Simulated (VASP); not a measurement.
Data:

```
Ge
1.0
    0.00000     2.61122     2.61122
    2.61122     0.00000     2.61122
    2.61122     2.61122     0.00000
Ge
2
Direct
  0.00000   0.00000   0.00000
  0.25000   0.25000   0.25000
```

Method: PBEsol GGA, VASP's PBE PAW potentials (set 64) (plane waves; VASP). Numerical set-up: 500 eV cut-off, 9×9×9 Γ-centred mesh, Gaussian smearing of 0.050 eV, potentials Ge_d.

Energy and stress use the plane-wave basis of the starting cell.

Q: The ions, cell shape and volume at an external pressure of 45.0 GPa are relaxed. Which structure does the run end with?

A: 
```
Ge
1.0
    0.00000     2.55205     2.55205
    2.55205     0.00000     2.55205
    2.55205     2.55205     0.00000
Ge
2
Direct
  0.00000   0.00000   0.00000
  0.25000   0.25000   0.25000
```
Space group Fd-3m (227), at a tolerance of 0.03 Å.

Q: How do energy and volume change from the first to the last step?

A: The energy (σ→0) changes by +274.1 meV/atom and the volume by -6.6 %, in 7 ionic steps.

| step | E(σ→0) (eV) | max force (eV/Å) | pressure (GPa) | volume (Å³) |
|---|---|---|---|---|
| 1 | -9.1186 | 0.000 | 30.32 | 35.61 |
| 2 | -6.1912 | 0.000 | 103.97 | 27.85 |
| 3 | -8.6100 | 0.000 | 44.07 | 33.39 |
| 4 | -8.5801 | 0.000 | 44.70 | 33.28 |
| 5 | -8.5655 | 0.000 | 45.23 | 33.23 |
| 6 | -8.5932 | 0.000 | 44.30 | 33.32 |
| 7 | -8.5704 | 0.000 | 44.95 | 33.24 |

The crystal is Ge in the diamond structure. This run relaxes it under an external pressure of 45 GPa, where this phase is hypothetical: real germanium turns into the metallic β-tin structure at a far lower pressure. Symmetry was kept, so distortions that lower it aren't found.
